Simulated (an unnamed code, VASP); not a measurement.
# Cross-check of InP between VASP and the unnamed code

Wanted: the spread between two codes on one cell, functional and k mesh. The cell is taken from a series of runs on this material, whose earlier steps may have relaxed, scaled, displaced or heated it; both programs get it as it stands.

Main program and level: unnamed code; plane waves, with VASP 6.6.1 beside it; zone-centre phonons at PBE.

### 1. The structure

The cell holds 2 atoms: 1 In and 1 P. Its edges and angles: a = 4.222 Å, b = 4.222 Å, c = 24.800 Å, α = 90.0°, β = 90.0°, γ = 120.0°. Vacuum lies along c.

As a file:

```
In P
1.0
     4.22248    0.00000    0.00000
    -2.11124    3.65678    0.00000
     0.00000    0.00000   24.80000
In P
1 1
Direct
  0.33333 0.66667 0.41312
  0.66667 0.33333 0.39333
```

### 2. VASP: zone-centre phonons, PBE

Second derivatives magnify differences that forces hide, and they need a tight electronic threshold.

Lines of VASP's logs that name or quote its potential files are left out.

File INCAR:

```
SYSTEM = InP
PREC = Accurate
ENCUT = 500
EDIFF = 1E-08
NELM = 120
ISMEAR = 0
SIGMA = 0.01
LREAL = .FALSE.
ALGO = Normal
GGA = PE
NBANDS = 15
LORBIT = 11
LWAVE = .FALSE.
LCHARG = .FALSE.
ISIF = 2
IBRION = 8
LASPH = .TRUE.
GGA_COMPAT = .FALSE.
EFERMI = MIDGAP
NELMDL = -8
KPAR = 2
```

File POSCAR:

```
InP
1.0
    4.2224802749      0.0000000000      0.0000000000
   -2.1112401374      3.6567751851      0.0000000000
    0.0000000000      0.0000000000     24.8000000000
In P
1 1
Direct
    0.3333333333      0.6666666667      0.4131227579
    0.6666666666      0.3333333334      0.3933288550
```

File KPOINTS:

```
Automatic mesh
0
Gamma
9 9 1
0 0 0
```

PAW data sets: In_d and P (PBE family, release 64).

On the command line:

```console
$ mpirun -np 2 vasp_std
```

Numbers of over 12 decimals in the logs are rounded to 6 here.

Log:

```text
[banner, memory and clock lines left out]
running    2 mpi-ranks, on    1 nodes
 distrk:  each k-point on    1 cores,    2 groups
 distr:  one band on    1 cores,    1 groups

 POSCAR found type information on POSCAR InP
 POSCAR found :  2 types and       2 ions
 LDA part: xc-table for (Slater+PW92), standard interpolation
 POSCAR, INCAR and KPOINTS ok, starting setup
 FFT: planning ... GRIDC
 FFT: planning ... GRID_SOFT
 FFT: planning ... GRID
 WAVECAR not read
 entering main loop
       N       E                     dE             d eps       ncg     rms          rms(c)
DAV:   1     0.108286890314E+03    0.10829E+03   -0.62979E+03   408   0.791E+02
DAV:   2     0.281848987154E+01   -0.10547E+03   -0.10289E+03   458   0.210E+02
DAV:   3    -0.783108980733E+01   -0.10650E+02   -0.10559E+02   439   0.745E+01
DAV:   4    -0.819946938752E+01   -0.36838E+00   -0.36754E+00   493   0.181E+01
DAV:   5    -0.821370220335E+01   -0.14233E-01   -0.14231E-01   530   0.286E+00
DAV:   6    -0.821443430536E+01   -0.73210E-03   -0.73210E-03   527   0.482E-01
DAV:   7    -0.821444264408E+01   -0.83387E-05   -0.83368E-05   544   0.549E-02
DAV:   8    -0.821444291873E+01   -0.27465E-06   -0.27469E-06   566   0.890E-03    0.542E+00
DAV:   9    -0.758690014978E+01    0.62754E+00   -0.13523E+00   558   0.151E+01    0.332E+00
DAV:  10    -0.755554395195E+01    0.31356E-01   -0.40998E-01   479   0.389E+00    0.101E+00
DAV:  11    -0.754886113424E+01    0.66828E-02   -0.40544E-02   517   0.209E+00    0.576E-01
DAV:  12    -0.754599492352E+01    0.28662E-02   -0.70161E-03   507   0.644E-01    0.166E-01
DAV:  13    -0.754577661390E+01    0.21831E-03   -0.91255E-04   588   0.253E-01    0.141E-01
DAV:  14    -0.754524308881E+01    0.53353E-03   -0.59095E-04   486   0.136E-01    0.564E-02
[...]
DAV:  24    -0.754620067087E+01   -0.16681E-05   -0.20475E-08   422   0.894E-04    0.894E-04
DAV:  25    -0.754620326260E+01   -0.25917E-05   -0.10620E-07   444   0.138E-03    0.516E-04
DAV:  26    -0.754620343887E+01   -0.17628E-06   -0.25648E-09   383   0.413E-04    0.245E-04
DAV:  27    -0.754620384651E+01   -0.40764E-06   -0.10448E-08   359   0.303E-04    0.950E-05
DAV:  28    -0.754620389055E+01   -0.44038E-07   -0.31278E-10   369   0.146E-04    0.901E-05
DAV:  29    -0.754620392661E+01   -0.36066E-07   -0.31860E-10   341   0.910E-05    0.342E-05
DAV:  30    -0.754620395708E+01   -0.30463E-07   -0.56849E-10   327   0.647E-05    0.155E-05
DAV:  31    -0.754620396277E+01   -0.56948E-08    0.13224E-10   383   0.392E-05
   1 F= -.75462040E+01 E0= -.75462040E+01  d E =0.000000E+00
 Linear response reoptimize wavefunctions to high precision
DAV:   1    -0.754620396548E+01   -0.27107E-08    0.12361E-10   313   0.354E-05
DAV:   2    -0.754620396557E+01   -0.88221E-10    0.17684E-10   418   0.119E-05
 Linear response DOF=           4
 Linear response progress:
  Degree of freedom:   1/  4
       N       E                     dE             d eps       ncg     rms          rms(c)
RMM:   1    -0.233363942139E+00   -0.23336E+00   -0.12450E-01  1653   0.474E+00
RMM:   2    -0.235503220200E+00   -0.21393E-02   -0.15194E-02  2124   0.111E+00    0.112E-01
RMM:   3    -0.235475758386E+00    0.27462E-04   -0.18706E-03  2295   0.346E-01    0.621E-02
RMM:   4    -0.235291089255E+00    0.18467E-03   -0.20336E-04  2402   0.124E-01    0.348E-02
RMM:   5    -0.235247169450E+00    0.43920E-04   -0.46507E-05  2342   0.465E-02    0.641E-03
RMM:   6    -0.235244854613E+00    0.23148E-05   -0.77239E-06  2627   0.195E-02    0.211E-03
RMM:   7    -0.235251193648E+00   -0.63390E-05   -0.97010E-07  2567   0.660E-03    0.119E-03
RMM:   8    -0.235252111236E+00   -0.91759E-06   -0.11250E-07  2559   0.285E-03    0.397E-04
RMM:   9    -0.235250693237E+00    0.14180E-05    0.18122E-07  2710   0.141E-03    0.317E-04
RMM:  10    -0.235249967239E+00    0.72600E-06   -0.94040E-08  2426   0.810E-04    0.113E-04
RMM:  11    -0.235250097224E+00   -0.12998E-06    0.34681E-08  2511   0.520E-04    0.130E-04
RMM:  12    -0.235250084208E+00    0.13016E-07    0.35675E-08  2825   0.326E-04    0.129E-04
RMM:  13    -0.235250054512E+00    0.29696E-07    0.39188E-08  2570   0.224E-04    0.108E-04
RMM:  14    -0.235250035974E+00    0.18538E-07    0.16512E-08  2552   0.168E-04    0.951E-05
RMM:  15    -0.235250024427E+00    0.11546E-07    0.12048E-09  2534   0.142E-04    0.846E-05
RMM:  16    -0.235249999107E+00    0.25320E-07   -0.36300E-09  2446   0.127E-04    0.626E-05
RMM:  17    -0.235249928188E+00    0.70919E-07   -0.18510E-08  2420   0.122E-04    0.264E-05
RMM:  18    -0.235249942381E+00   -0.14193E-07   -0.18196E-08  2548   0.113E-04    0.204E-05
RMM:  19    -0.235249941533E+00    0.84773E-09   -0.18054E-08  2557   0.109E-04    0.212E-05
 first order change of Fermi-energy  -0.14019E-03
 force on displaced ion       1 direction 1 :  -9.882   0.001   0.000
 Linear response progress:
  Degree of freedom:   2/  4
       N       E                     dE             d eps       ncg     rms          rms(c)
RMM:   1    -0.245880751768E+00   -0.24588E+00   -0.38977E-02   474   0.566E+00
RMM:   2    -0.250175473550E+00   -0.42947E-02   -0.15931E-02   622   0.102E+00    0.892E-02
RMM:   3    -0.250103237795E+00    0.72236E-04   -0.14489E-03   659   0.307E-01    0.365E-02
RMM:   4    -0.249933655416E+00    0.16958E-03   -0.12343E-04   723   0.984E-02    0.244E-02
RMM:   5    -0.249840046944E+00    0.93608E-04   -0.16537E-05   687   0.346E-02    0.493E-03
RMM:   6    -0.249821493077E+00    0.18554E-04   -0.31636E-06   749   0.145E-02    0.247E-03
RMM:   7    -0.249829543955E+00   -0.80509E-05   -0.52933E-07   694   0.564E-03    0.168E-03
RMM:   8    -0.249842033113E+00   -0.12489E-04   -0.54677E-07   702   0.362E-03    0.601E-04
RMM:   9    -0.249843879345E+00   -0.18462E-05   -0.12393E-07   742   0.163E-03    0.446E-04
RMM:  10    -0.249849734692E+00   -0.58553E-05   -0.27598E-07   670   0.161E-03    0.203E-04
RMM:  11    -0.249851672435E+00   -0.19377E-05   -0.13679E-07   741   0.100E-03    0.166E-04
RMM:  12    -0.249851730070E+00   -0.57635E-07   -0.56463E-08   703   0.659E-04    0.100E-04
RMM:  13    -0.249851644445E+00    0.85625E-07   -0.52206E-08   752   0.519E-04    0.681E-05
RMM:  14    -0.249851516282E+00    0.12816E-06   -0.26934E-08   757   0.334E-04    0.511E-05
RMM:  15    -0.249851450155E+00    0.66127E-07   -0.16719E-08   771   0.231E-04    0.301E-05
RMM:  16    -0.249851493332E+00   -0.43177E-07   -0.11408E-08   756   0.155E-04    0.398E-05
RMM:  17    -0.249851513773E+00   -0.20441E-07   -0.11082E-08   760   0.105E-04    0.449E-05
RMM:  18    -0.249851514789E+00   -0.10157E-08   -0.95274E-09   738   0.677E-05    0.396E-05
 first order change of Fermi-energy   0.66392E+00
 force on displaced ion       1 direction 3 :   0.000  -0.000  -1.560
 Linear response progress:
  Degree of freedom:   3/  4
       N       E                     dE             d eps       ncg     rms          rms(c)
RMM:   1    -0.508593703021E-01   -0.50859E-01    0.37696E-02  2664   0.191E+00
RMM:   2    -0.477510864493E-01    0.31083E-02    0.28093E-03  2240   0.732E-01    0.163E-01
RMM:   3    -0.488802857975E-01   -0.11292E-02   -0.17195E-03  2223   0.268E-01    0.696E-02
RMM:   4    -0.491870725079E-01   -0.30679E-03   -0.22596E-04  2270   0.105E-01    0.217E-02
RMM:   5    -0.492404762589E-01   -0.53404E-04   -0.17156E-05  2469   0.339E-02    0.120E-02
RMM:   6    -0.492393672937E-01    0.11090E-05   -0.63179E-06  2347   0.149E-02    0.437E-03
RMM:   7    -0.492504064164E-01   -0.11039E-04   -0.10823E-06  2316   0.633E-03    0.156E-03
RMM:   8    -0.492607160899E-01   -0.10310E-04   -0.63091E-07  2524   0.330E-03    0.100E-03
RMM:   9    -0.492618080653E-01   -0.10920E-05   -0.11867E-06  2601   0.156E-03    0.472E-04
RMM:  10    -0.492615516211E-01    0.25644E-06    0.13538E-06  2547   0.600E-04    0.256E-04
RMM:  11    -0.492614505942E-01    0.10103E-06   -0.13006E-07  2626   0.304E-04    0.732E-05
RMM:  12    -0.492614679470E-01   -0.17353E-07   -0.38896E-07  2783   0.138E-04    0.689E-05
RMM:  13    -0.492614604816E-01    0.74654E-08    0.74685E-09  2684   0.731E-05    0.824E-05
 first order change of Fermi-energy   0.19179E-03
 force on displaced ion       2 direction 1 :  -9.844   0.001   0.001
 Linear response progress:
  Degree of freedom:   4/  4
       N       E                     dE             d eps       ncg     rms          rms(c)
RMM:   1    -0.633440899482E-01   -0.63344E-01    0.47186E-02   749   0.140E+00
RMM:   2    -0.634145798541E-01   -0.70490E-04   -0.24394E-04   677   0.401E-01    0.718E-02
RMM:   3    -0.636720055195E-01   -0.25743E-03   -0.80206E-04   701   0.152E-01    0.383E-02
RMM:   4    -0.637265408930E-01   -0.54535E-04   -0.41207E-05   740   0.447E-02    0.280E-02
RMM:   5    -0.637496749722E-01   -0.23134E-04   -0.21357E-05   694   0.257E-02    0.766E-03
RMM:   6    -0.637456877723E-01    0.39872E-05   -0.22219E-06   727   0.106E-02    0.270E-03
RMM:   7    -0.637411164693E-01    0.45713E-05   -0.65450E-07   724   0.474E-03    0.162E-03
RMM:   8    -0.637397881415E-01    0.13283E-05    0.17196E-07   697   0.232E-03    0.843E-04
RMM:   9    -0.637387738960E-01    0.10142E-05   -0.31635E-07   684   0.178E-03    0.364E-04
RMM:  10    -0.637380368954E-01    0.73700E-06   -0.48538E-07   683   0.984E-04    0.363E-04
RMM:  11    -0.637371998401E-01    0.83706E-06   -0.15674E-07   661   0.666E-04    0.158E-04
RMM:  12    -0.637371764728E-01    0.23367E-07   -0.95433E-07   739   0.536E-04    0.915E-05
RMM:  13    -0.637375123714E-01   -0.33590E-06    0.14565E-06   707   0.367E-04    0.351E-05
RMM:  14    -0.637374808511E-01    0.31520E-07    0.12598E-06   775   0.227E-04    0.382E-05
RMM:  15    -0.637374797547E-01    0.10963E-08    0.86901E-08   716   0.175E-04    0.631E-05
 first order change of Fermi-energy  -0.66339E+00
 force on displaced ion       2 direction 3 :   0.000  -0.000  -1.527
 Linear response finished
```

Hardware: 2 MPI ranks of AMD EPYC 7R43 (Zen 3), shared host.

Parts of OUTCAR (step 2):

```text
ion  position               nearest neighbor table
   1  0.333  0.667  0.413-   2 2.49   2 2.49   2 2.49
   2  0.667  0.333  0.393-   1 2.49   1 2.49   1 2.49

  LATTYP: Found a hexagonal cell.
 ALAT       =     4.2224802749
 C/A-ratio  =     5.8733252462

 Subroutine GETGRP returns: Found  6 space group operations
 (whereof  6 operations were pure point group operations)

The static configuration has the point symmetry C_3v.

 Found     12 irreducible k-points:

   k-points           NKPTS =     12   k-points in BZ     NKDIM =     12   number of bands    NBANDS=     15

   dimension x,y,z NGX =    32 NGY =   32 NGZ =  192
   dimension x,y,z NGXF=    64 NGYF=   64 NGZF=  384

   ENCUT  =  500.0 eV  36.75 Ry    6.06 a.u.   7.70  7.70 45.22*2*pi/ulx,y,z

   NELECT =      18.0000    total number of electrons

 k-points in reciprocal lattice and weights: Automatic mesh
   0.00000000  0.00000000  0.00000000       0.012
   0.11111111  0.00000000  0.00000000       0.074
   0.22222222  0.00000000  0.00000000       0.074
   0.33333333  0.00000000  0.00000000       0.074
   0.44444444  0.00000000  0.00000000       0.074
   0.11111111  0.11111111  0.00000000       0.074
   0.22222222  0.11111111  0.00000000       0.148
   0.33333333  0.11111111  0.00000000       0.148
   0.44444444  0.11111111  0.00000000       0.074
   0.22222222  0.22222222  0.00000000       0.074
   0.33333333  0.22222222  0.00000000       0.148
   0.33333333  0.33333333  0.00000000       0.025

 average (electrostatic) potential at core
       1-104.5247       2 -91.3387

  Total       -0.0374622     -0.0374622     -0.0137463     -0.0000000      0.0000000      0.0000000
  in kB       -0.1567423     -0.1567423     -0.0575146     -0.0000000      0.0000000      0.0000000
  external PRESSURE =      -0.1236664 kB  Pullay stress =       0.0000000 kB

  energy-cutoff  :      500.00
  volume of cell :      382.93
      direct lattice vectors                 reciprocal lattice vectors
     4.222480275  0.000000000  0.000000000     0.236827631  0.136732496  0.000000000
    -2.111240137  3.656775185  0.000000000     0.000000000  0.273464993  0.000000000
     0.000000000  0.000000000 24.800000000     0.000000000  0.000000000  0.040322581

 POSITION                                       TOTAL-FORCE (eV/Angst)
 -----------------------------------------------------------------------------------
     -0.00000      2.43785     10.24544         0.000000     -0.000000      0.004310
      2.11124      1.21893      9.75456        -0.000000      0.000000     -0.004310
 -----------------------------------------------------------------------------------
    total drift:                               -0.000000      0.000000     -0.000752

 Eigenvectors and eigenvalues of the dynamical matrix
 ----------------------------------------------------

   1 f  =    9.935396 THz    62.425936 2PiTHz  331.409145 cm-1    41.089479 meV
             X         Y         Z           dx          dy          dz
     -0.000000  2.437850 10.245444     0.160956    0.432646   -0.000000
      2.111240  1.218925  9.754556    -0.309307   -0.831408   -0.000000

   2 f  =    9.935396 THz    62.425936 2PiTHz  331.409145 cm-1    41.089479 meV
             X         Y         Z           dx          dy          dz
     -0.000000  2.437850 10.245444    -0.432646    0.160956   -0.000000
      2.111240  1.218925  9.754556     0.831408   -0.309307   -0.000000

   3 f  =    3.920545 THz    24.633510 2PiTHz  130.775299 cm-1    16.214063 meV
             X         Y         Z           dx          dy          dz
     -0.000000  2.437850 10.245444     0.000000    0.000000   -0.464877
      2.111240  1.218925  9.754556     0.000000    0.000000    0.885375

   4 f/i=    0.007754 THz     0.048722 2PiTHz    0.258657 cm-1     0.032069 meV
             X         Y         Z           dx          dy          dz
     -0.000000  2.437850 10.245444     0.223327    0.858508   -0.000000
      2.111240  1.218925  9.754556     0.116214    0.446748   -0.000000

   5 f/i=    0.007754 THz     0.048722 2PiTHz    0.258657 cm-1     0.032069 meV
             X         Y         Z           dx          dy          dz
     -0.000000  2.437850 10.245444    -0.858508    0.223327   -0.000000
      2.111240  1.218925  9.754556    -0.446748    0.116214   -0.000000

   6 f/i=    0.017485 THz     0.109860 2PiTHz    0.583230 cm-1     0.072311 meV
             X         Y         Z           dx          dy          dz
     -0.000000  2.437850 10.245444     0.000000   -0.000000   -0.885375
      2.111240  1.218925  9.754556     0.000000   -0.000000   -0.464877

 ELASTIC MODULI CONTR FROM IONIC RELAXATION (kBar)
 Direction    XX          YY          ZZ          XY          YZ          ZX
 --------------------------------------------------------------------------------
 XX         -51.8553     14.4932     -5.3206     -0.0000    -15.3841     -0.0000
 YY          14.4932    -51.8553     -5.3206     -0.0000     15.3841      0.0000
 ZZ          -5.3206     -5.3206     -1.5154     -0.0000      0.0000     -0.0000
 XY          -0.0000     -0.0000     -0.0000    -33.1743      0.0000    -19.2533
 YZ         -15.3841     15.3841      0.0000      0.0000     -7.1342     -0.0000
 ZX          -0.0000      0.0000     -0.0000    -19.2533     -0.0000    -11.1739
 --------------------------------------------------------------------------------
```

(Continued in part 2 of 2.)

[Lines on the potential files, build, host, timing and source positions are cut from VASP's logs without a mark.]

[Logs are printed without paths, hosts, clocks, repeated set-up lines and the standing remarks that a program may print on its own settings, such as how far it seeks lower states.]

[Hosts, paths, dates, database ids (printed as entryN), source tags and the programs' standing remarks are cut or masked in the printed files.]
